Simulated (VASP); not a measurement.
# RbTeO3 (Pm-3m) in VASP: further runs, part 2 of 2

VASP 6.6.1.

## 4. Relaxation of cell and atoms, r2SCAN

This run uses another cell than the first one, of 18.35 Å³/atom.

POSCAR

```
RbTeO3
1.0
    4.5100000000      0.0000000000      0.0000000000
    0.0000000000      4.5100000000      0.0000000000
    0.0000000000      0.0000000000      4.5100000000
Rb Te O
1 1 3
Direct
    0.0000000000      0.0000000000      0.0000000000
    0.5000000000      0.5000000000      0.5000000000
    0.5000000000      0.5000000000      0.0000000000
    0.0000000000      0.5000000000      0.5000000000
    0.5000000000      0.0000000000      0.5000000000
```

INCAR.step1

```
SYSTEM = RbTeO3
ALGO     = Normal         ! electronic algorithm
EDIFF    = 1E-4           ! SCF threshold, eV
ENCUT    = 600            ! plane-wave cutoff, eV
GGA      = PE             ! functional
ISMEAR   = -1             ! smearing method
LASPH    = .TRUE.         ! aspherical terms in the spheres
LCHARG   = .FALSE.        ! write CHGCAR
LREAL    = .FALSE.        ! projectors in reciprocal space
LWAVE    = .TRUE.         ! write WAVECAR
NELM     = 100            ! most SCF steps
PREC     = Accurate       ! precision mode
SIGMA    = 0.05           ! smearing width, eV
```

INCAR.step2

```
SYSTEM = RbTeO3
ALGO     = Normal         ! electronic algorithm
EDIFF    = 1E-6           ! SCF threshold, eV
EDIFFG   = -0.01          ! ionic threshold
ENCUT    = 600            ! plane-wave cutoff, eV
IBRION   = 2              ! ionic algorithm
ISIF     = 3              ! what is computed and relaxed
ISMEAR   = -1             ! smearing method
ISTART   = 1            
LASPH    = .TRUE.         ! aspherical terms in the spheres
LCHARG   = .FALSE.        ! write CHGCAR
LMIXTAU  = .TRUE.       
LREAL    = .FALSE.        ! projectors in reciprocal space
LWAVE    = .FALSE.        ! write WAVECAR
METAGGA  = R2SCAN         ! meta-GGA
NELM     = 100            ! most SCF steps
NSW      = 60             ! ionic steps
PREC     = Accurate       ! precision mode
SIGMA    = 0.05           ! smearing width, eV
```

KPOINTS

```
k-points
0
G
  5 5 5
  0 0 0
```

Potentials or basis: VASP PAW PBE potentials, release 64 (Rb_sv, Te, O).

Command:

```sh
cat potpaw_PBE.64/Rb_sv/POTCAR potpaw_PBE.64/Te/POTCAR potpaw_PBE.64/O/POTCAR > POTCAR
cp INCAR.step1 INCAR
mpirun -np 1 vasp_std > vasp.out
cp INCAR.step2 INCAR
mpirun -np 1 vasp_std > vasp.out
```

OUTCAR:

```text
SYSTEM = RbTeO3
   EDIFF = 1E-6
   EDIFFG = -0.01
   ENCUT = 600
   IBRION = 2
   ISIF = 3
   ISMEAR = -1
   ISTART = 1
   LASPH = .TRUE.
   LREAL = .FALSE.
   METAGGA = R2SCAN
   NELM = 100
   NSW = 60
   PREC = Accurate

 ion  position               nearest neighbor table
   1  0.000  0.000  0.000-   3 3.19   4 3.19   5 3.19   4 3.19   5 3.19   3 3.19   4 3.19   4 3.19
                             3 3.19   5 3.19   5 3.19   3 3.19   2 3.91   2 3.91   2 3.91   2 3.91
   2  0.500  0.500  0.500-   3 2.25   4 2.25   5 2.25   3 2.25   5 2.25   4 2.25   1 3.91   1 3.91
                             1 3.91   1 3.91   1 3.91   1 3.91   1 3.91   1 3.91
   3  0.500  0.500  0.000-   2 2.25   2 2.25   1 3.19   1 3.19   1 3.19   1 3.19
   4  0.000  0.500  0.500-   2 2.25   2 2.25   1 3.19   1 3.19   1 3.19   1 3.19
   5  0.500  0.000  0.500-   2 2.25   2 2.25   1 3.19   1 3.19   1 3.19   1 3.19

  LATTYP: Found a simple cubic cell.
 ALAT       =     4.5100000000

  Lattice vectors:

 A1 = (   4.5100000000,   0.0000000000,   0.0000000000)
 A2 = (   0.0000000000,   4.5100000000,   0.0000000000)
 A3 = (   0.0000000000,   0.0000000000,   4.5100000000)

Analysis of symmetry for initial positions (statically):
=====================================================================
 Subroutine PRICEL returns:
 Original cell was already a primitive cell.

 Routine SETGRP: Setting up the symmetry group for a
 simple cubic supercell.

 Subroutine GETGRP returns: Found 48 space group operations
 (whereof 48 operations were pure point group operations)
 out of a pool of 48 trial point group operations.

The static configuration has the point symmetry O_h .

Analysis of symmetry for dynamics (positions and initial velocities):
=====================================================================
 Subroutine PRICEL returns:
 Original cell was already a primitive cell.

 Routine SETGRP: Setting up the symmetry group for a
 simple cubic supercell.

 Subroutine GETGRP returns: Found 48 space group operations
 (whereof 48 operations were pure point group operations)
 out of a pool of 48 trial point group operations.

The dynamic configuration has the point symmetry O_h .

 Subroutine INISYM returns: Found 48 space group operations
 (whereof 48 operations are pure point group operations),
 and found     1 'primitive' translations

[... 92 lines left out ...]
   ISYM   =      2    0-nonsym 1-usesym 2-fastsym
   POTIM  = 0.5000    time-step for ionic-motion
   TEBEG  =    0.0;   TEEND  =   0.0 temperature during run
   PSTRESS=    0.0 pullay stress
   NELECT =      33.0000    total number of electrons
   NUPDOWN=      -1.0000    fix difference up-down
   EMIN   =  10.00;   EMAX   =-10.00  energy-range for DOS
   EFERMI =   0.00;   METHOD = LEGACY
   ISMEAR =    -1;   SIGMA  =   0.05  broadening in eV -4-tet -1-fermi 0-gaus
   EFERMI_NEDOS =   21; number of points for ismear=-14 and -15
   IALGO  =     38    algorithm
   IMIX   =      4    mixing-type and parameters
     AMIX     =   0.40;   BMIX     =  1.00
     AMIX_MAG =   1.60;   BMIX_MAG =  1.00
  volume/ion in A,a.u.               =      18.35       123.81
  Fermi-wavevector in a.u.,A,eV,Ry     =   1.164313  2.200232 18.444382  1.355624
  Thomas-Fermi vector in A             =   2.300852
   LORBIT       =      0    0 simple, 1 ext, 2 COOP (PROOUT), +10 PAW based schemes
   METAGGA = R2SCAN    functional components
   LHFCALC =     F    Hartree Fock is set to
   AEXX    =    0.0000 exact exchange contribution
   IVDW    =     0    specifies the selected vdW correction
   LEPSILON=     F    determine dielectric tensor
   LRPA    =     F    only Hartree local field effects (RPA)
 conjugate gradient relaxation of ions
 non-spin polarized calculation
  energy-cutoff  :      600.00
  volume of cell :       91.73
 maximum number of plane-waves:      3071
   NGX = 19   NGY = 19   NGZ = 19

--------------------------------------- Ionic step        1  -------------------------------------------

 number of electron      33.0000004 magnetization

 Free energy of the ion-electron system (eV)
  ---------------------------------------------------
  ext. energy  EPLUGINS =         0.00000000
  ---------------------------------------------------
  free energy    TOTEN  =       -62.02992555 eV

  energy without entropy =      -61.99200756  energy(sigma->0) =      -62.01096656

 E-fermi :   0.9596     XC(G=0):  -9.7831

 val. band max:        0.9207697029   @ k =   0.4000   0.4000   0.4000
 cond. band min:       1.5525772093   @ k =   0.4000   0.4000   0.2000
 fundamental gap:      0.6318075064
 Fermi energy:         0.9595739327

 k-point     1 :       0.0000    0.0000    0.0000
  band No.  band energies     occupation
      1     -23.6918      2.00000
      2     -17.3268      2.00000
      3     -15.6948      2.00000
      4     -15.6947      2.00000
      5      -7.3139      2.00000
      6      -7.3139      2.00000
[... 296 lines left out ...]
--------------------------------------- Ionic step        3  -------------------------------------------

 number of electron      32.9999987 magnetization

 Free energy of the ion-electron system (eV)
  ---------------------------------------------------
  ext. energy  EPLUGINS =         0.00000000
  ---------------------------------------------------
  free energy    TOTEN  =       -63.73040767 eV

  energy without entropy =      -63.71438957  energy(sigma->0) =      -63.72239862

 E-fermi :   4.5571     XC(G=0): -11.1655

 val. band max:        4.4209057511   @ k =   0.4000   0.2000   0.0000
 cond. band min:       4.6016835754   @ k =   0.4000   0.2000   0.2000
 fundamental gap:      0.1807778243
 Fermi energy:         4.5570989402

 k-point     1 :       0.0000    0.0000    0.0000
  band No.  band energies     occupation
      1     -21.1373      2.00000
      2     -16.6188      2.00000
      3     -13.9293      2.00000
      4     -13.9293      2.00000
      5      -5.1336      2.00000
      6      -5.1336      2.00000
[... 251 lines left out ...]
  FREE ENERGIE OF THE ION-ELECTRON SYSTEM (eV)
  ---------------------------------------------------
  free  energy   TOTEN  =       -63.7304076731 eV

  energy  without entropy=      -63.7143895651  energy(sigma->0) =      -63.72239862

 reached required accuracy - stopping structural energy minimisation
```

OUTCAR.step1:

```text
SYSTEM = RbTeO3
   EDIFF = 1E-4
   ENCUT = 600
   GGA = PE
   ISMEAR = -1
   LASPH = .TRUE.
[... 446 lines left out ...]
      2.25500      2.25500      0.00000         0.000000      0.000000      0.000000
      0.00000      2.25500      2.25500         0.000000      0.000000      0.000000
      2.25500      0.00000      2.25500         0.000000      0.000000      0.000000
 -----------------------------------------------------------------------------------
    total drift:                                0.000000      0.000000      0.000000

  FREE ENERGIE OF THE ION-ELECTRON SYSTEM (eV)
  ---------------------------------------------------
  free  energy   TOTEN  =       -23.6309284306 eV

  energy  without entropy=      -23.5985024222  energy(sigma->0) =      -23.61471543
```

Run time: 95 s. Hardware: 1 thread of Intel Xeon 6975P-C (Granite Rapids), shared host; peak memory 0.25 GiB.

What came out:

| Item | Value |
| --- | --- |
| Free energy | -63.7304 eV |
| Relaxed volume | 13.98 Å³/atom |
| Relaxed cell | a = 4.119 Å, b = 4.119 Å, c = 4.119 Å, α = 90.00°, β = 90.00°, γ = 90.00° |
| Space group after relaxing (to 0.1 Å) | Pm-3m (No. 221) |
| Energy gained by relaxing | 340.1 meV/atom |
| Ionic steps | 3 |
| Pressure after relaxing | 0.0 GPa |
| Band gap on the k mesh | zero (an odd number of electrons rules out a gap without spin polarisation) |

The path:
```
step  energy change (eV)  largest force (eV/Å)  pressure (GPa)  volume (Å³)
   1              0.0000                0.0000          -18.14        91.73
   2             -1.6325                0.0000            7.37        66.83
   3             -1.7005                0.0000            0.04        69.90
```

Final structure:
```
Rb Te O
1.0
     4.11940    0.00000    0.00000
     0.00000    4.11940    0.00000
     0.00000    0.00000    4.11940
Rb Te O
1 1 3
Direct
  0.00000 0.00000 0.00000
  0.50000 0.50000 0.50000
  0.50000 0.50000 0.00000
  0.00000 0.50000 0.50000
  0.50000 0.00000 0.50000
```

Caveat: the volume moved by over 15 % at a fixed basis, so the end points are rough; the PAW data sets were made with another functional, which shifts forces and pressure a little; spin-orbit coupling is left out, which moves the levels of the heavy elements; an odd number of electrons without spin polarisation forces a metal; a magnetic or distorted state may lie lower.

## 5. Overview

```csv
task,cell,k mesh,cutoff (eV),gap on the mesh (eV),pressure (GPa)
single point,"a = 4.125 Å, 5 atoms",6 × 6 × 6,520,none,-0.4
single point,"a = 4.146 Å, 5 atoms",6 × 6 × 6,520,none,-2.4
relaxation of cell and atoms,"relaxed from a = 4.510 Å, 5 atoms",5 × 5 × 5,600,none,0.0
```

Alike in all rows: level r2SCAN; potentials or basis VASP PAW PBE potentials, release 64 (Rb_sv, Te, O); no spin polarisation; smearing fermi-dirac 0.05 eV.

Caveats: the PAW data sets were made with another functional, which shifts forces and pressure a little; spin-orbit coupling is left out, which moves the levels of the heavy elements; an odd number of electrons without spin polarisation forces a metal; a magnetic or distorted state may lie lower; the volume moved by over 15 % at a fixed basis, so the end points are rough (at least some runs).

Absolute energies hang on the potentials; compare differences alone.
